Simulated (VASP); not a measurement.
All values below come from PBE GGA, VASP's PBE PAW potentials (set 64) (plane waves; VASP).

The input files of a VASP run:

File KPOINTS:
```
Automatic mesh
0
Gamma
5 5 4
0 0 0
```

**POSCAR**
```
SiO2
1
    4.9560165687     0.0000000000     0.0000000000
   -2.4780082843     4.2920363743     0.0000000000
    0.0000000000     0.0000000000     5.4748740585
Si O
3 6
Direct
  0.5310572917   0.5310572917   0.0000000000
  0.4689427083   0.0000000000   0.3333330000
  0.0000000000   0.4689427083   0.6666670000
  0.2691096415   0.4123812323   0.7844122683
  0.5876187677   0.8567284092   0.1177452683
  0.1432715908   0.7308903585   0.4510792683
  0.4123812323   0.2691096415   0.2155877317
  0.8567284092   0.5876187677   0.8822547317
  0.7308903585   0.1432715908   0.5489207317
```

### INCAR
```
! general
SYSTEM=SiO2
PREC  =Accurate
ENCUT =480   ! plane-wave cut-off (eV)
LREAL =.False.   ! projection in real space or not
LASPH =.True.   ! aspherical one-centre terms

! electronic loop
EDIFF =1E-6
NELM  =100   ! most electronic steps
ALGO  =Normal

! smearing
ISMEAR=0
SIGMA =0.05   ! width (eV)

! functional
GGA   =PE

! ions
IBRION=2   ! conjugate gradients
NSW   =60   ! most ionic steps
ISIF  =3   ! ions, shape and volume
EDIFFG=-0.02   ! ionic stop

! output
LWAVE =.False.
LCHARG=.False.
```

POTCAR, in this order: Si O (PBE.64 set). Program: vasp_std.

The run wrote:

### OSZICAR
```
...
DAV:   2    -0.711357784088E+02   -0.12508E-02   -0.18067E-02  1136   0.880E-01    0.861E-02
DAV:   3    -0.711356309101E+02    0.14750E-03   -0.29773E-04  1146   0.133E-01    0.461E-02
DAV:   4    -0.711355774769E+02    0.53433E-04   -0.16575E-04  1141   0.104E-01    0.105E-02
DAV:   5    -0.711355811997E+02   -0.37228E-05   -0.34836E-05  1146   0.400E-02    0.980E-03
DAV:   6    -0.711355810270E+02    0.17262E-06   -0.71371E-07   688   0.636E-03
  13 F= -.71135581E+02 E0= -.71135581E+02  d E =-.866622E-03
       N       E                     dE             d eps       ncg     rms          rms(c)
DAV:   1    -0.711353453055E+02    0.23589E-03   -0.39647E-01   986   0.444E+00    0.144E-01
DAV:   2    -0.711359051066E+02   -0.55980E-03   -0.81384E-03  1136   0.590E-01    0.577E-02
DAV:   3    -0.711358382514E+02    0.66855E-04   -0.13333E-04  1146   0.893E-02    0.310E-02
DAV:   4    -0.711358138879E+02    0.24364E-04   -0.76871E-05  1141   0.711E-02    0.699E-03
DAV:   5    -0.711358155508E+02   -0.16630E-05   -0.16038E-05  1136   0.271E-02    0.665E-03
DAV:   6    -0.711358154480E+02    0.10283E-06   -0.31602E-07   673   0.423E-03
  14 F= -.71135815E+02 E0= -.71135815E+02  d E =-.110104E-02
       N       E                     dE             d eps       ncg     rms          rms(c)
DAV:   1    -0.711352428633E+02    0.57269E-03   -0.10338E+00   986   0.712E+00    0.163E-01
DAV:   2    -0.711370438360E+02   -0.18010E-02   -0.19674E-02  1141   0.910E-01    0.891E-02
DAV:   3    -0.711369176673E+02    0.12617E-03   -0.21974E-04  1197   0.114E-01    0.550E-02
DAV:   4    -0.711368511577E+02    0.66510E-04   -0.28495E-04  1136   0.143E-01    0.104E-02
DAV:   5    -0.711368556318E+02   -0.44741E-05   -0.66398E-05  1141   0.548E-02    0.908E-03
DAV:   6    -0.711368557111E+02   -0.79312E-07   -0.14628E-06   718   0.960E-03
  15 F= -.71136856E+02 E0= -.71136856E+02  d E =-.104026E-02
       N       E                     dE             d eps       ncg     rms          rms(c)
DAV:   1    -0.711361526077E+02    0.70302E-03   -0.63925E-01   986   0.560E+00    0.129E-01
DAV:   2    -0.711372661488E+02   -0.11135E-02   -0.12175E-02  1141   0.716E-01    0.700E-02
DAV:   3    -0.711371876991E+02    0.78450E-04   -0.13625E-04  1197   0.899E-02    0.431E-02
DAV:   4    -0.711371469798E+02    0.40719E-04   -0.17650E-04  1136   0.112E-01    0.824E-03
DAV:   5    -0.711371496678E+02   -0.26880E-05   -0.41035E-05  1136   0.432E-02    0.706E-03
DAV:   6    -0.711371497560E+02   -0.88149E-07   -0.85857E-07   703   0.719E-03
  16 F= -.71137150E+02 E0= -.71137150E+02  d E =-.133431E-02
       N       E                     dE             d eps       ncg     rms          rms(c)
DAV:   1    -0.711376269993E+02   -0.47733E-03   -0.96118E-01   986   0.687E+00    0.270E-01
DAV:   2    -0.711381461176E+02   -0.51912E-03   -0.19967E-02  1146   0.919E-01    0.107E-01
DAV:   3    -0.711379303941E+02    0.21572E-03   -0.58172E-04  1131   0.168E-01    0.474E-02
DAV:   4    -0.711378837933E+02    0.46601E-04   -0.13716E-04  1146   0.856E-02    0.166E-02
DAV:   5    -0.711378806242E+02    0.31690E-05   -0.25757E-05  1162   0.362E-02    0.845E-03
DAV:   6    -0.711378804190E+02    0.20528E-06   -0.21993E-06   786   0.102E-02
  17 F= -.71137880E+02 E0= -.71137880E+02  d E =-.730663E-03
       N       E                     dE             d eps       ncg     rms          rms(c)
DAV:   1    -0.711380010326E+02   -0.12041E-03   -0.54606E-01   986   0.518E+00    0.202E-01
DAV:   2    -0.711383098082E+02   -0.30878E-03   -0.11389E-02  1146   0.693E-01    0.803E-02
DAV:   3    -0.711381899586E+02    0.11985E-03   -0.32177E-04  1126   0.126E-01    0.357E-02
DAV:   4    -0.711381633896E+02    0.26569E-04   -0.77291E-05  1146   0.645E-02    0.122E-02
DAV:   5    -0.711381616044E+02    0.17852E-05   -0.14479E-05  1157   0.270E-02    0.638E-03
DAV:   6    -0.711381614502E+02    0.15425E-06   -0.11608E-06   693   0.748E-03
  18 F= -.71138161E+02 E0= -.71138161E+02  d E =-.101169E-02
       N       E                     dE             d eps       ncg     rms          rms(c)
DAV:   1    -0.711373803332E+02    0.78127E-03   -0.21830E+00   986   0.103E+01    0.401E-01
DAV:   2    -0.711386271240E+02   -0.12468E-02   -0.44872E-02  1146   0.138E+00    0.162E-01
DAV:   3    -0.711381428741E+02    0.48425E-03   -0.13537E-03  1126   0.255E-01    0.707E-02
DAV:   4    -0.711380427071E+02    0.10017E-03   -0.30063E-04  1146   0.126E-01    0.261E-02
DAV:   5    -0.711380348170E+02    0.78901E-05   -0.60135E-05  1149   0.558E-02    0.125E-02
DAV:   6    -0.711380345894E+02    0.22756E-06   -0.64071E-06  1126   0.170E-02
  19 F= -.71138035E+02 E0= -.71138035E+02  d E =-.884833E-03
       N       E                     dE             d eps       ncg     rms          rms(c)
DAV:   1    -0.711379644982E+02    0.70319E-04   -0.98348E-01   986   0.695E+00    0.281E-01
DAV:   2    -0.711384820326E+02   -0.51753E-03   -0.21145E-02  1136   0.942E-01    0.107E-01
DAV:   3    -0.711382704449E+02    0.21159E-03   -0.53301E-04  1134   0.165E-01    0.499E-02
DAV:   4    -0.711382179500E+02    0.52495E-04   -0.15307E-04  1146   0.926E-02    0.147E-02
DAV:   5    -0.711382181352E+02   -0.18526E-06   -0.25503E-05  1141   0.347E-02    0.877E-03
DAV:   6    -0.711382182221E+02   -0.86856E-07   -0.10389E-06   698   0.733E-03
  20 F= -.71138218E+02 E0= -.71138218E+02  d E =-.106847E-02
       N       E                     dE             d eps       ncg     rms          rms(c)
DAV:   1    -0.711382166715E+02    0.14637E-05   -0.12947E-02   986   0.795E-01    0.325E-02
DAV:   2    -0.711382222339E+02   -0.55624E-05   -0.26914E-04  1141   0.107E-01    0.126E-02
DAV:   3    -0.711382193419E+02    0.28920E-05   -0.76109E-06  1131   0.194E-02    0.568E-03
DAV:   4    -0.711382186348E+02    0.70710E-06   -0.16966E-06   678   0.102E-02
  21 F= -.71138219E+02 E0= -.71138219E+02  d E =-.106888E-02
       N       E                     dE             d eps       ncg     rms          rms(c)
DAV:   1    -0.711380642175E+02    0.15512E-03   -0.18943E-01   986   0.306E+00    0.106E-01
DAV:   2    -0.711383576431E+02   -0.29343E-03   -0.37921E-03  1146   0.405E-01    0.502E-02
DAV:   3    -0.711383078667E+02    0.49776E-04   -0.59777E-05  1141   0.646E-02    0.258E-02
DAV:   4    -0.711382925129E+02    0.15354E-04   -0.55424E-05  1146   0.600E-02    0.492E-03
DAV:   5    -0.711382931719E+02   -0.65905E-06   -0.10337E-05  1131   0.233E-02    0.371E-03
DAV:   6    -0.711382931803E+02   -0.83601E-08   -0.17706E-07   673   0.299E-03
  22 F= -.71138293E+02 E0= -.71138293E+02  d E =-.745455E-04
       N       E                     dE             d eps       ncg     rms          rms(c)
DAV:   1    -0.711382928137E+02    0.35821E-06   -0.18569E-02   986   0.958E-01    0.324E-02
DAV:   2    -0.711383210807E+02   -0.28267E-04   -0.37304E-04  1146   0.127E-01    0.159E-02
DAV:   3    -0.711383160844E+02    0.49962E-05   -0.58383E-06  1133   0.202E-02    0.831E-03
DAV:   4    -0.711383144484E+02    0.16361E-05   -0.55975E-06  1136   0.192E-02    0.155E-03
DAV:   5    -0.711383145502E+02   -0.10189E-06   -0.10171E-06   613   0.748E-03
  23 F= -.71138315E+02 E0= -.71138315E+02  d E =-.959154E-04
       N       E                     dE             d eps       ncg     rms          rms(c)
DAV:   1    -0.711383087409E+02    0.57074E-05   -0.55434E-02   986   0.166E+00    0.574E-02
DAV:   2    -0.711383986123E+02   -0.89871E-04   -0.10663E-03  1151   0.215E-01    0.244E-02
DAV:   3    -0.711383879536E+02    0.10659E-04   -0.15824E-05  1146   0.313E-02    0.141E-02
DAV:   4    -0.711383841525E+02    0.38011E-05   -0.13963E-05  1141   0.303E-02    0.243E-03
DAV:   5    -0.711383844552E+02   -0.30263E-06   -0.28073E-06   962   0.117E-02
  24 F= -.71138384E+02 E0= -.71138384E+02  d E =-.699049E-04
```

**OUTCAR**
```
------------------------ aborting loop because EDIFF is reached ----------------------------------------
  FORCE on cell =-STRESS in cart. coord.  units (eV):
  Direction    XX          YY          ZZ          XY          YZ          ZX
  --------------------------------------------------------------------------------------
  Total        0.0592474      0.0592474      0.0656154      0.0000000      0.0000000     -0.0000000
  in kB        0.7953951      0.7953951      0.8808860      0.0000000      0.0000000     -0.0000000
  external PRESSURE =       0.8238921 kB  Pullay stress =       0.0000000 kB
  volume of cell :      119.34
      direct lattice vectors                 reciprocal lattice vectors
     5.005657041  0.000000000 -0.000000000     0.199773974  0.115339554  0.000000000
    -2.502828521  4.335026288  0.000000000    -0.000000000  0.230679109  0.000000000
    -0.000000000 -0.000000000  5.499764187     0.000000000 -0.000000000  0.181825978
 POSITION                                       TOTAL-FORCE (eV/Angst)
 -----------------------------------------------------------------------------------
      1.31392      2.27577     -0.00000         0.003984      0.006901     -0.000000
     -0.12500      4.33503      1.83325        -0.007969     -0.000000      0.000000
      3.81674      2.05926      3.66651         0.003984     -0.006901     -0.000000
      0.25760      1.79486      4.35808         0.002931      0.003717      0.001848
      0.81963      3.66069      0.69157        -0.004684      0.000680      0.001848
     -1.07724      3.21451      2.52483         0.001753     -0.004397      0.001848
      1.42559      1.12052      1.14168         0.001753      0.004397     -0.001848
      2.76043      2.54017      4.80819         0.002931     -0.003717     -0.001848
      3.32246      0.67434      2.97494        -0.004684     -0.000680     -0.001848
 -----------------------------------------------------------------------------------
    total drift:                                0.002914     -0.001083      0.000002
  FREE ENERGIE OF THE ION-ELECTRON SYSTEM (eV)
  ---------------------------------------------------
  free  energy   TOTEN  =       -71.1383844552 eV

  energy  without entropy=      -71.1383844552  energy(sigma->0) =      -71.13838446

 reached required accuracy - stopping structural energy minimisation
```
(Selected blocks of OUTCAR.)

File CONTCAR:
```
SiO2
   1.00000000000000
     5.0056570414794788    0.0000000000005719   -0.0000000000000000
    -2.5028285206887433    4.3350262884879163    0.0000000000000000
    -0.0000000000000000   -0.0000000000000000    5.4997641865571660
  Si              O
     3     6
Direct
     0.5249722543080233    0.5249722543089194    0.0000000000000000
     0.4750277456928731    0.9999999999999999    0.3333330000000032
     0.9999999999991035    0.4750277456910811    0.6666669999999968
     0.2584805761401386    0.4140359457121454    0.7924125134720611
     0.5859640542882589    0.8444446304314132    0.1257455134720573
     0.1555553695716026    0.7415194238564414    0.4590795134720580
     0.4140359457151613    0.2584805761435572    0.2075874865279388
     0.8444446304279946    0.5859640542878563    0.8742544865279428
     0.7415194238568440    0.1555553695685865    0.5409204865279421
```

### OUTCAR
```
 val. band max:        0.6827878826   @ k =   0.4000   0.2000   0.0000

 cond. band min:       6.3951875694   @ k =   0.0000   0.0000   0.0000


 Fermi energy:         0.9645104580

 k-point     1 :       0.0000    0.0000    0.0000
  band No.  band energies     occupation
      1     -18.5628      2.00000
      2     -17.1160      2.00000
      3     -17.1160      2.00000
      4     -16.5114      2.00000
      5     -16.4776      2.00000
      6     -16.4775      2.00000
      7      -7.5573      2.00000
      8      -7.5573      2.00000
      9      -4.7184      2.00000
     10      -4.6382      2.00000
     11      -4.4788      2.00000
     12      -4.4788      2.00000
     13      -2.1042      2.00000
     14      -2.1042      2.00000
     15      -1.9625      2.00000
     16      -1.7012      2.00000
     17      -0.7944      2.00000
     18      -0.7944      2.00000
     19      -0.7922      2.00000
     20      -0.2635      2.00000
     21      -0.2635      2.00000
     22       0.1516      2.00000
     23       0.3636      2.00000
     24       0.3637      2.00000
     25       6.3952      0.00000
     26       9.7828      0.00000
     27       9.7828      0.00000
     28      10.0822      0.00000
     29      10.0822      0.00000

 k-point     2 :       0.2000   -0.0000    0.0000
  band No.  band energies     occupation
      1     -18.4540      2.00000
      2     -17.2468      2.00000
      3     -17.1033      2.00000
      4     -16.5306      2.00000
      5     -16.4953      2.00000
      6     -16.4847      2.00000
      7      -7.6076      2.00000
      8      -7.3011      2.00000
      9      -4.7354      2.00000
     10      -4.6891      2.00000
     11      -4.6445      2.00000
     12      -4.2646      2.00000
     13      -2.2731      2.00000
     14      -2.0344      2.00000
     15      -1.9127      2.00000
     16      -1.4798      2.00000
     17      -1.1481      2.00000
     18      -0.8659      2.00000
     19      -0.7974      2.00000
...
```

Energy and stress use the plane-wave basis of the starting cell.

The structure comes from a computed database's SiO2 entry (P3_121); how it stands against other phases isn't given here. This run relaxes it. Symmetry was kept, so distortions that lower it aren't found. The start is the result of an earlier pass.
